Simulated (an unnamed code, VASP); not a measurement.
# Cross-check of CSeO between VASP and the unnamed code, part 2 of 3

One calculation is typed for both programs; each brings its own data sets. How far apart do they land? The cell is generated by rule, not measured, and may not be a known phase. The cell is taken from a series of runs on this material, whose earlier steps may have relaxed, scaled, displaced or heated it; both programs get it as it stands.

VASP 6.6.1 and the unnamed code.

So far: The starting structure; the unnamed code: zone-centre phonons, PBEsol.

## 3. VASP: zone-centre phonons, PBEsol

Level of this step: PBEsol; plane waves and PAW (C, Se, O); invented cell (VASP).

The same cell, functional and mesh now go to VASP, with its own data sets.

Lines of VASP's logs that name or quote its potential files are left out.

Input file INCAR:

```
SYSTEM = CSeO
PREC = Accurate
ENCUT = 600
EDIFF = 1E-08
NELM = 120
ISMEAR = 0
SIGMA = 0.01
LREAL = .FALSE.
ALGO = Normal
GGA = PS
NBANDS = 14
LORBIT = 11
LWAVE = .FALSE.
LCHARG = .FALSE.
ISIF = 2
IBRION = 8
LEPSILON = .TRUE.
LASPH = .TRUE.
GGA_COMPAT = .FALSE.
EFERMI = MIDGAP
KPAR = 2
```

Input file POSCAR:

```
CSeO
1.0
    3.3791393209      1.9509469965      2.0147989540
   -3.3791393209      1.9509469965      2.0147989540
    0.0000000000     -3.9018939930      2.0147989540
C Se O
1 1 1
Direct
    0.8067985936      0.8067985936      0.8067985936
    0.5239711246      0.5239711246      0.5239711246
    0.9994302819      0.9994302819      0.9994302819
```

Input file KPOINTS:

```
Automatic mesh
0
Gamma
6 6 6
0 0 0
```

PAW data sets: C, Se and O (PBE family, release 64).

The run is started by

```
$ mpirun -np 2 vasp_std
```

The log of the run:

```text
[banner, memory and clock lines left out]
running    2 mpi-ranks, on    1 nodes
 distrk:  each k-point on    1 cores,    2 groups
 distr:  one band on    1 cores,    1 groups

 POSCAR found type information on POSCAR C SeO
 POSCAR found :  3 types and       3 ions
|                                                                             |
|               ----> ADVICE to this user running VASP <----                  |
|                                                                             |
|     You enforced a specific xc type in the INCAR file but a different       |
|     [... a line on the potential file left out ...]
|     I HOPE YOU KNOW WHAT YOU ARE DOING!                                     |
|                                                                             |

 LDA part: xc-table for (Slater+PW92), standard interpolation
 POSCAR, INCAR and KPOINTS ok, starting setup
 FFT: planning ... GRIDC
 FFT: planning ... GRID_SOFT
 FFT: planning ... GRID
 WAVECAR not read
 entering main loop
       N       E                     dE             d eps       ncg     rms          rms(c)
DAV:   1     0.750465864182E+02    0.75047E+02   -0.68518E+03   896   0.104E+03
DAV:   2    -0.138936352327E+02   -0.88940E+02   -0.82893E+02  1274   0.203E+02
DAV:   3    -0.203618079079E+02   -0.64682E+01   -0.64101E+01  1064   0.543E+01
DAV:   4    -0.204310593196E+02   -0.69251E-01   -0.69197E-01  1064   0.654E+00
DAV:   5    -0.204320924404E+02   -0.10331E-02   -0.10331E-02  1070   0.763E-01    0.951E+00
DAV:   6    -0.195828304838E+02    0.84926E+00   -0.23428E+00   914   0.161E+01    0.501E+00
DAV:   7    -0.194531598835E+02    0.12967E+00   -0.26775E-01  1004   0.584E+00    0.311E+00
DAV:   8    -0.194259088225E+02    0.27251E-01   -0.13652E-01  1004   0.254E+00    0.523E-01
DAV:   9    -0.194236550958E+02    0.22537E-02   -0.40391E-03  1118   0.714E-01    0.216E-01
DAV:  10    -0.194239430393E+02   -0.28794E-03   -0.27342E-03  1064   0.336E-01    0.576E-02
DAV:  11    -0.194239772970E+02   -0.34258E-04   -0.14652E-04  1052   0.126E-01    0.234E-02
DAV:  12    -0.194240178844E+02   -0.40587E-04   -0.50465E-05  1040   0.537E-02    0.836E-03
DAV:  13    -0.194240266060E+02   -0.87216E-05   -0.98403E-06  1118   0.225E-02    0.391E-03
DAV:  14    -0.194240267082E+02   -0.10220E-06   -0.28806E-07  1106   0.454E-03    0.177E-03
DAV:  15    -0.194240267721E+02   -0.63904E-07   -0.17973E-07  1106   0.318E-03    0.471E-04
DAV:  16    -0.194240267660E+02    0.60920E-08   -0.16421E-08   830   0.993E-04
   1 F= -.19424027E+02 E0= -.19424027E+02  d E =0.000000E+00
 Linear response reoptimize wavefunctions to high precision
DAV:   1    -0.194240267647E+02    0.12930E-08   -0.32970E-09  1038   0.460E-04
DAV:   2    -0.194240267648E+02   -0.43087E-10   -0.53035E-11   670   0.655E-05
 Linear response G [H, r] |phi>, progress :
  Direction:   1
       N       E                     dE             d eps       ncg     rms
RMM:   1    -0.572411698450E+02   -0.57241E+02    0.13231E+02  1899   0.719E+01
RMM:   2    -0.592639711907E+02   -0.20228E+01   -0.25359E+00  1496   0.127E+01
RMM:   3    -0.593141542917E+02   -0.50183E-01   -0.99809E-02  1556   0.210E+00
RMM:   4    -0.593153920097E+02   -0.12377E-02   -0.15437E-03  1585   0.286E-01
RMM:   5    -0.593154302212E+02   -0.38211E-04   -0.17633E-05  1599   0.504E-02
RMM:   6    -0.593154339111E+02   -0.36899E-05    0.88098E-06  1623   0.864E-03
RMM:   7    -0.593154347699E+02   -0.85882E-06    0.19625E-06  1571   0.176E-03
RMM:   8    -0.593154349401E+02   -0.17017E-06    0.24747E-07  1422   0.328E-04
RMM:   9    -0.593154349644E+02   -0.24328E-07   -0.11231E-07  1087   0.121E-04
RMM:  10    -0.593154349674E+02   -0.29802E-08   -0.67725E-08   941   0.961E-05
 Linear response G [H, r] |phi>, progress :
  Direction:   2
       N       E                     dE             d eps       ncg     rms
RMM:   1    -0.593302505469E+02   -0.59330E+02    0.11870E+02  1833   0.719E+01
RMM:   2    -0.626053789187E+02   -0.32751E+01   -0.30298E+00  1487   0.135E+01
RMM:   3    -0.626564164636E+02   -0.51038E-01   -0.12466E-01  1559   0.232E+00
RMM:   4    -0.626577132651E+02   -0.12968E-02   -0.17164E-03  1597   0.310E-01
RMM:   5    -0.626577581442E+02   -0.44879E-04   -0.21060E-05  1614   0.546E-02
RMM:   6    -0.626577623596E+02   -0.42154E-05    0.10773E-05  1637   0.944E-03
RMM:   7    -0.626577633908E+02   -0.10312E-05    0.23448E-06  1576   0.192E-03
RMM:   8    -0.626577635844E+02   -0.19356E-06    0.46728E-07  1472   0.385E-04
RMM:   9    -0.626577636422E+02   -0.57793E-07   -0.13961E-07  1114   0.151E-04
RMM:  10    -0.626577636563E+02   -0.14134E-07   -0.20404E-07   975   0.121E-04
RMM:  11    -0.626577636576E+02   -0.12701E-08   -0.30452E-07   930   0.121E-04
RMM:  12    -0.626577636569E+02    0.65405E-09   -0.43033E-06   839   0.120E-04
[...]
RMM:  12    -0.542717436827E+00    0.35190E-05   -0.69265E-07  1653   0.351E-04    0.679E-05
RMM:  13    -0.542717980656E+00   -0.54383E-06   -0.17777E-07  1304   0.102E-04    0.276E-05
RMM:  14    -0.542717543051E+00    0.43761E-06    0.15371E-10   935   0.495E-05    0.419E-06
 change of polarisation eV/A/(eV/A) component  3 :    -0.031    -0.098     0.968
 dielectric tensor                  component  3 :    -0.070    -0.223     3.198
 Linear response DOF=           6
 Linear response progress:
[...]
Born effective charge ion    1 direction 3 :   0.000   0.000   3.354
 Linear response progress:
  Degree of freedom:   3/  6
       N       E                     dE             d eps       ncg     rms          rms(c)
RMM:   1    -0.874951159317E-01   -0.87495E-01    0.14505E-02  6948   0.125E+00
RMM:   2    -0.856476657431E-01    0.18475E-02   -0.17784E-03  4867   0.249E-01    0.719E-02
RMM:   3    -0.855681722082E-01    0.79494E-04   -0.62238E-05  5350   0.473E-02    0.451E-02
RMM:   4    -0.855404039828E-01    0.27768E-04   -0.43459E-05  5404   0.392E-02    0.734E-03
RMM:   5    -0.855416352844E-01   -0.12313E-05   -0.10224E-06  5483   0.741E-03    0.195E-03
RMM:   6    -0.855422917498E-01   -0.65647E-06   -0.20602E-07  5408   0.306E-03    0.840E-04
RMM:   7    -0.855409686773E-01    0.13231E-05   -0.96306E-08  5230   0.190E-03    0.184E-04
RMM:   8    -0.855406156213E-01    0.35306E-06   -0.62672E-09  5652   0.406E-04    0.833E-05
RMM:   9    -0.855405459650E-01    0.69656E-07   -0.13658E-09  5481   0.181E-04    0.195E-05
RMM:  10    -0.855406325902E-01   -0.86625E-07   -0.11812E-09  5853   0.447E-05    0.114E-05
RMM:  11    -0.855407269842E-01   -0.94394E-07   -0.45437E-09  5478   0.270E-05    0.309E-06
RMM:  12    -0.855407151032E-01    0.11881E-07   -0.37051E-09  5521   0.668E-06    0.130E-06
RMM:  13    -0.855407116189E-01    0.34843E-08   -0.42154E-09  4662   0.333E-06    0.245E-07
 first order change of Fermi-energy   0.15254E-04
 force on displaced ion       2 direction 1 :  -1.484   0.001   0.000
 Born effective charge ion    2 direction 1 :   0.112  -0.000  -0.000
 Linear response progress:
  Degree of freedom:   4/  6
       N       E                     dE             d eps       ncg     rms          rms(c)
RMM:   1    -0.880726739668E-01   -0.88073E-01    0.55029E-02  2320   0.151E+00
RMM:   2    -0.873874880412E-01    0.68519E-03   -0.39991E-03  1443   0.421E-01    0.336E-01
RMM:   3    -0.862967806459E-01    0.10907E-02   -0.19321E-03  1411   0.243E-01    0.139E-01
RMM:   4    -0.861849781177E-01    0.11180E-03   -0.16743E-04  1470   0.827E-02    0.899E-02
RMM:   5    -0.861456329148E-01    0.39345E-04   -0.65717E-05  1486   0.474E-02    0.325E-02
RMM:   6    -0.861456292419E-01    0.36729E-08   -0.95755E-06  1497   0.216E-02    0.922E-03
RMM:   7    -0.861092307297E-01    0.36399E-04   -0.20748E-06  1438   0.880E-03    0.192E-03
RMM:   8    -0.861119169975E-01   -0.26863E-05   -0.50258E-08  1556   0.177E-03    0.623E-04
RMM:   9    -0.861140121383E-01   -0.20951E-05   -0.33660E-08  1375   0.130E-03    0.207E-04
RMM:  10    -0.861138028902E-01    0.20925E-06   -0.25814E-09  1578   0.336E-04    0.558E-05
RMM:  11    -0.861136733138E-01    0.12958E-06   -0.44923E-10  1669   0.682E-05    0.190E-05
RMM:  12    -0.861137912314E-01   -0.11792E-06   -0.14257E-09  1589   0.290E-05    0.527E-06
RMM:  13    -0.861137735442E-01    0.17687E-07   -0.87575E-10  1686   0.882E-06    0.161E-06
RMM:  14    -0.861137666286E-01    0.69156E-08   -0.58900E-10  1441   0.419E-06    0.284E-07
 first order change of Fermi-energy  -0.15685E+00
 force on displaced ion       2 direction 3 :   0.000  -0.000 -35.663
 Born effective charge ion    2 direction 3 :   0.000   0.000  -0.683
 Linear response progress:
  Degree of freedom:   5/  6
       N       E                     dE             d eps       ncg     rms          rms(c)
RMM:   1    -0.368432845312E+00   -0.36843E+00    0.26974E-01  6285   0.417E+00
RMM:   2    -0.362647134599E+00    0.57857E-02   -0.47589E-03  4851   0.558E-01    0.186E-01
RMM:   3    -0.363616395941E+00   -0.96926E-03   -0.43388E-04  4471   0.141E-01    0.960E-02
RMM:   4    -0.364819680158E+00   -0.12033E-02   -0.29281E-04  4562   0.116E-01    0.170E-02
RMM:   5    -0.364771065636E+00    0.48615E-04   -0.87911E-06  5133   0.224E-02    0.187E-03
RMM:   6    -0.364772551254E+00   -0.14856E-05   -0.17985E-07  5604   0.311E-03    0.866E-04
RMM:   7    -0.364766520712E+00    0.60305E-05   -0.26062E-08  5206   0.122E-03    0.181E-04
RMM:   8    -0.364770528255E+00   -0.40075E-05   -0.13725E-09  5040   0.420E-04    0.897E-05
RMM:   9    -0.364769584512E+00    0.94374E-06    0.55919E-09  5234   0.189E-04    0.202E-05
RMM:  10    -0.364769438763E+00    0.14575E-06    0.14230E-08  5844   0.400E-05    0.956E-06
RMM:  11    -0.364769480165E+00   -0.41403E-07    0.80592E-09  5547   0.255E-05    0.254E-06
RMM:  12    -0.364769493932E+00   -0.13767E-07   -0.22063E-09  5289   0.591E-06    0.132E-06
RMM:  13    -0.364769462808E+00    0.31125E-07    0.33321E-09  4897   0.642E-06    0.400E-07
RMM:  14    -0.364769466697E+00   -0.38895E-08   -0.97576E-11  3286   0.332E-06    0.145E-07
 first order change of Fermi-energy   0.41112E-06
 force on displaced ion       3 direction 1 :  -1.813  -0.000  -0.000
 Born effective charge ion    3 direction 1 :  -0.131   0.000   0.000
 Linear response progress:
  Degree of freedom:   6/  6
       N       E                     dE             d eps       ncg     rms          rms(c)
RMM:   1    -0.369766459738E+00   -0.36977E+00    0.69212E-01  1751   0.450E+00
RMM:   2    -0.364729789881E+00    0.50367E-02   -0.12182E-02  1460   0.794E-01    0.411E-01
RMM:   3    -0.364306202089E+00    0.42359E-03   -0.35376E-03  1415   0.409E-01    0.219E-01
RMM:   4    -0.365687499872E+00   -0.13813E-02   -0.10629E-03  1425   0.218E-01    0.861E-02
RMM:   5    -0.366094162433E+00   -0.40666E-03   -0.15668E-04  1470   0.899E-02    0.332E-02
RMM:   6    -0.366156605421E+00   -0.62443E-04   -0.61257E-06  1424   0.173E-02    0.899E-03
RMM:   7    -0.366174094919E+00   -0.17489E-04   -0.10100E-06  1455   0.711E-03    0.242E-03
RMM:   8    -0.366180734804E+00   -0.66399E-05   -0.17744E-07  1479   0.268E-03    0.348E-04
RMM:   9    -0.366180517024E+00    0.21778E-06   -0.12419E-08  1579   0.585E-04    0.163E-04
RMM:  10    -0.366182481410E+00   -0.19644E-05    0.32281E-09  1479   0.360E-04    0.361E-05
RMM:  11    -0.366182387574E+00    0.93836E-07   -0.96565E-10  1609   0.635E-05    0.219E-05
RMM:  12    -0.366182416396E+00   -0.28822E-07    0.19365E-09  1528   0.429E-05    0.418E-06
RMM:  13    -0.366182438410E+00   -0.22014E-07    0.96554E-10  1659   0.101E-05    0.197E-06
RMM:  14    -0.366182433757E+00    0.46522E-08    0.29305E-09  1405   0.656E-06    0.273E-07
 first order change of Fermi-energy  -0.35779E+01
 force on displaced ion       3 direction 3 :   0.000   0.000 -99.617
 Born effective charge ion    3 direction 3 :   0.000   0.000  -2.670
 Born effective charges drift removed
 Linear response finished
```

(Part 2 of 3 ends here.)

[Lines on the potential files, build, host, timing and source positions are cut from VASP's logs without a mark.]

[Logs are printed without paths, hosts, clocks, repeated set-up lines and the standing remarks that a program may print on its own settings, such as how far it seeks lower states.]

[Hosts, paths, dates, database ids (printed as entryN), source tags and the programs' standing remarks are cut or masked in the printed files.]

[VASP runs that did not converge can be left out without a line of their own.]
